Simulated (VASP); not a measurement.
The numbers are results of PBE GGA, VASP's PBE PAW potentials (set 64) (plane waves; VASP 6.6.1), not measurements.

A VASP calculation is set up with these files.

**POSCAR**
```
Si in layer 4 of a Ge(100) film
1
    8.1458700000     0.0000000000     0.0000000000
    0.0000000000     8.1458700000     0.0000000000
    0.0000000000     0.0000000000    31.3220000000
Ge Si H
43 1 16
Direct
  0.0000798877   0.9995841247   0.2711150917
  0.2503906826   0.9997500011   0.3160225014
  0.2501046466   0.2499909871   0.3618085696
  0.0001020243   0.2498439285   0.4076541875
  0.0001362663   0.0000615120   0.4538135371
  0.2490315344   0.0013985480   0.5004142745
  0.2465388821   0.2502840463   0.5472653226
  0.0000921049   0.0036435481   0.6372112260
  0.2487027577   0.0006033266   0.6838041113
  0.2495034700   0.2501197978   0.7290542669
  0.0000614026   0.5003819468   0.2711364412
  0.2504204684   0.5003147295   0.3160447012
  0.2513697683   0.7500604777   0.3620822358
  0.0001991542   0.7500020918   0.4075682989
  0.0000977301   0.4999400478   0.4538072583
  0.2490625947   0.4991570803   0.5003764947
  0.2504009713   0.7502238038   0.5460475473
  0.0004635556   0.7501858231   0.5920076252
  0.9999766698   0.4965655428   0.6372022490
  0.2488734305   0.4996877629   0.6838665463
  0.2480423420   0.7500427616   0.7285151076
  0.5000805195   0.9999815721   0.2710156443
  0.7498017312   0.9998025718   0.3160127162
  0.7500977163   0.2499693443   0.3617757863
  0.5001895928   0.2498974771   0.4077076493
  0.4998529997   0.0013840296   0.4542926589
  0.7511359879   0.0013334885   0.5003661964
  0.7539085622   0.2501776922   0.5472420909
  0.5003006865   0.2500847126   0.5927272573
  0.5000059089   0.9997560452   0.6383368073
  0.7510970768   0.0007262073   0.6837083332
  0.7504052978   0.2498497973   0.7290074906
  0.5000734401   0.4999695515   0.2710178232
  0.7497695891   0.5002277012   0.3160339458
  0.7485250282   0.7500470212   0.3621103731
  0.4999444914   0.7499913426   0.4087063497
  0.4999203651   0.4985228398   0.4542899718
  0.7511859982   0.4991490358   0.5003600307
  0.7507589325   0.7502019667   0.5459919245
  0.5006133149   0.7499951240   0.5920539729
  0.5000373375   0.5002499405   0.6383855921
  0.7510523107   0.4991071902   0.6837660945
  0.7520285544   0.7499511313   0.7285065111
  0.0004457742   0.2502892670   0.5924645219
  0.9999486840   0.1506079512   0.2408307297
  0.9999351405   0.8491244780   0.2406836100
  0.4000231226   0.2499487689   0.7592772458
  0.0992078373   0.2500239045   0.7593980207
  0.9999317954   0.6508130847   0.2406935494
  0.9999509774   0.3493644316   0.2408474862
  0.3999779486   0.7502177196   0.7584359078
  0.0992634196   0.7499587654   0.7594211803
  0.4999525752   0.1507965101   0.2407033719
  0.4999481187   0.8491763910   0.2407025281
  0.9007074531   0.2499648688   0.7594089021
  0.5995043148   0.2498997569   0.7592079454
  0.4999488162   0.6507745708   0.2407013546
  0.4999476617   0.3491417050   0.2407096701
  0.9005735631   0.7499447067   0.7593308585
  0.5999800121   0.7501904482   0.7582273032
```

**INCAR**
```
LDIPOL = .TRUE.
GGA = PE   # PBE
LWAVE = .FALSE.
LCHARG = .FALSE.
ISMEAR = 0
NELM = 100   # most electronic steps
LASPH = .TRUE.   # aspherical one-centre terms
SYSTEM = Si in layer 4 of a Ge(100) film
SYMPREC = 1E-4
IDIPOL = 3
PREC = Normal
DIPOL = 0.5 0.5 0.5
NELMIN = 4
LREAL = Auto   # projection in real space or not
ENCUT = 450   # plane-wave cut-off (eV)
LORBIT = 11   # lm-projected
EDIFF = 1E-6
LVHAR = .TRUE.
ALGO = Normal
SIGMA = 0.05
LMAXMIX = 4
```

### KPOINTS
```
kpoints
0
G
 3 3 1
0 0 0
```

POTCAR, in this order: Ge Si H (PBE.64 set). Program: vasp_std. Read from the step before: WAVECAR.

Output

### OSZICAR
```
       N       E                     dE             d eps       ncg     rms          rms(c)
DAV:   1    -0.247311170389E+03   -0.24731E+03   -0.33884E-05  1637   0.326E-02    0.613E-03
DAV:   2    -0.247311160412E+03    0.99771E-05   -0.21300E-05  1572   0.390E-02    0.292E-03
DAV:   3    -0.247311158554E+03    0.18585E-05   -0.32716E-06  1308   0.162E-02    0.137E-03
DAV:   4    -0.247311158468E+03    0.85732E-07   -0.30938E-06  1204   0.491E-03
   1 F= -.24731116E+03 E0= -.24731116E+03  d E =-.202707E-10
```

### OUTCAR
```
------------------------ aborting loop because EDIFF is reached ----------------------------------------
  FORCE on cell =-STRESS in cart. coord.  units (eV):
  Direction    XX          YY          ZZ          XY          YZ          ZX
  --------------------------------------------------------------------------------------
  Total        9.2737926      9.3943123     -2.3151173     -0.0134791      0.0343906     -0.0842321
  in kB        7.1489708      7.2418769     -1.7846750     -0.0103907      0.0265110     -0.0649328
  external PRESSURE =       4.2020576 kB  Pullay stress =       0.0000000 kB
  volume of cell :     2078.38
      direct lattice vectors                 reciprocal lattice vectors
     8.145870000  0.000000000  0.000000000     0.122761596  0.000000000  0.000000000
     0.000000000  8.145870000  0.000000000     0.000000000  0.122761596  0.000000000
     0.000000000  0.000000000 31.322000000     0.000000000  0.000000000  0.031926441
 POSITION                                       TOTAL-FORCE (eV/Angst)
 -----------------------------------------------------------------------------------
      0.00065      8.14248      8.49187         0.004572     -0.015376      0.018733
      2.03965      8.14383      9.89846         0.009037      0.005162     -0.010050
      2.03732      2.03639     11.33257         0.009961     -0.000257     -0.000838
      0.00083      2.03520     12.76854         0.004496      0.011778      0.021613
      0.00111      0.00050     14.21435        -0.023015     -0.027372     -0.008602
      2.02858      0.01139     15.67398        -0.006029      0.008314     -0.006350
      2.00827      2.03878     17.14144        -0.001407     -0.008363      0.014396
      0.00075      0.02968     19.95873         0.001757      0.024765     -0.018692
      2.02590      0.00491     21.41811        -0.013415      0.031365     -0.018713
      2.03242      2.03744     22.83544        -0.025325     -0.000247     -0.029848
      0.00050      4.07605      8.49254         0.005481      0.013996      0.012147
      2.03989      4.07550      9.89915         0.004843     -0.005598     -0.015149
      2.04763      6.10990     11.34114        -0.018916     -0.001955      0.015989
      0.00162      6.10942     12.76585        -0.007890     -0.001713      0.028215
      0.00080      4.07245     14.21415        -0.017161      0.015259     -0.019661
      2.02883      4.06607     15.67279        -0.015004     -0.009031      0.006855
      2.03973      6.11123     17.10330         0.017653      0.007448     -0.012641
      0.00378      6.11092     18.54286        -0.003680     -0.011488     -0.004546
      8.14568      4.04496     19.95845         0.014472      0.000074      0.002388
      2.02729      4.07039     21.42007        -0.032306     -0.040544     -0.039348
      2.02052      6.10975     22.81855        -0.005964      0.011045      0.044357
      4.07359      8.14572      8.48875        -0.006256     -0.000445      0.006224
      6.10779      8.14426      9.89815        -0.007675     -0.005724     -0.002395
      6.11020      2.03622     11.33154        -0.002262      0.005531      0.027966
      4.07448      2.03563     12.77022         0.002599      0.005919      0.007197
      4.07174      0.01127     14.22935         0.011268      0.006551      0.020245
      6.11866      0.01086     15.67247         0.003484      0.003164     -0.010627
      6.14124      2.03791     17.14072         0.006737      0.000254      0.024888
      4.07538      2.03716     18.56540        -0.021344     -0.002292     -0.059162
      4.07298      8.14388     19.99399        -0.009786      0.016668     -0.030739
      6.11834      0.00592     21.41511         0.037468      0.005994     -0.008685
      6.11270      2.03524     22.83397        -0.000253      0.013377      0.013533
      4.07353      4.07269      8.48882        -0.006344     -0.002737      0.008105
      6.10753      4.07479      9.89882        -0.005416      0.001803     -0.006312
      6.09739      6.10979     11.34202         0.036823      0.001223      0.008689
      4.07248      6.10933     12.80150        -0.004257     -0.004523     -0.045376
      4.07229      4.06090     14.22927         0.014305     -0.007794      0.013031
      6.11906      4.06600     15.67228         0.005721     -0.004174     -0.001901
      6.11558      6.11105     17.10156         0.009854      0.003276     -0.008677
      4.07793      6.10936     18.54431         0.005266     -0.002820      0.025702
      4.07324      4.07497     19.99551        -0.017119     -0.003777     -0.035757
      6.11797      4.06566     21.41692         0.035979     -0.006219     -0.009585
      6.12593      6.10900     22.81828         0.002959      0.007240     -0.052773
      0.00363      2.03882     18.55717        -0.016571     -0.017117     -0.053624
      8.14545      1.22683      7.54330         0.001261     -0.027687      0.031016
      8.14534      6.91686      7.53869         0.001148      0.024280      0.021771
      3.25854      2.03605     23.78208         0.024560     -0.000958      0.011910
      0.80813      2.03666     23.78586        -0.005506     -0.000355      0.006600
      8.14531      5.30144      7.53900         0.000867     -0.026675      0.021964
      8.14547      2.84588      7.54382         0.001150      0.025433      0.032096
      3.25817      6.11118     23.75573        -0.003943     -0.001560     -0.025033
      0.80859      6.10907     23.78659         0.017006     -0.000936     -0.008754
      4.07255      1.22837      7.53931         0.000582     -0.026235      0.019998
      4.07251      6.91728      7.53928         0.001537      0.023237      0.019704
      7.33705      2.03618     23.78621        -0.010231     -0.002058     -0.004036
      4.88348      2.03565     23.77991         0.003229     -0.001698     -0.007198
      4.07252      5.30113      7.53925         0.001621     -0.026407      0.020138
      4.07251      2.84406      7.53951         0.000497      0.023890      0.020703
      7.33596      6.10895     23.78376         0.017508     -0.000683      0.022483
      4.88736      6.11095     23.74920        -0.028625     -0.002227      0.006415
 -----------------------------------------------------------------------------------
    total drift:                               -0.015843      0.069836     -0.142170
  FREE ENERGIE OF THE ION-ELECTRON SYSTEM (eV)
  ---------------------------------------------------
  free  energy   TOTEN  =      -247.3111584680 eV

  energy  without entropy=     -247.3111584680  energy(sigma->0) =     -247.31115847

 total charge

# of ion       s       p       d       tot
------------------------------------------
    1        1.102   1.365   0.081   2.547
    2        1.120   1.239   0.054   2.413
    3        1.127   1.217   0.055   2.399
    4        1.130   1.213   0.055   2.398
    5        1.132   1.208   0.054   2.394
    6        1.132   1.206   0.054   2.392
    7        1.127   1.216   0.055   2.398
    8        1.123   1.226   0.056   2.404
    9        1.120   1.238   0.053   2.411
   10        1.102   1.368   0.081   2.550
   11        1.102   1.365   0.081   2.547
   12        1.120   1.239   0.054   2.413
   13        1.127   1.215   0.055   2.397
   14        1.130   1.210   0.054   2.395
   15        1.132   1.208   0.054   2.394
   16        1.132   1.206   0.054   2.392
   17        1.132   1.211   0.055   2.397
   18        1.130   1.208   0.054   2.392
   19        1.123   1.225   0.056   2.403
   20        1.120   1.238   0.053   2.411
   21        1.101   1.367   0.081   2.550
   22        1.102   1.367   0.081   2.549
   23        1.120   1.239   0.054   2.413
   24        1.127   1.217   0.055   2.400
...
```
(Selected blocks of OUTCAR.)

This is a single-point run at fixed atoms: its electronic steps converged, and forces of up to 0.065 eV/Å remain, so the geometry is not fully relaxed.

The cell is a thin slab with vacuum, built from Ge (diamond).
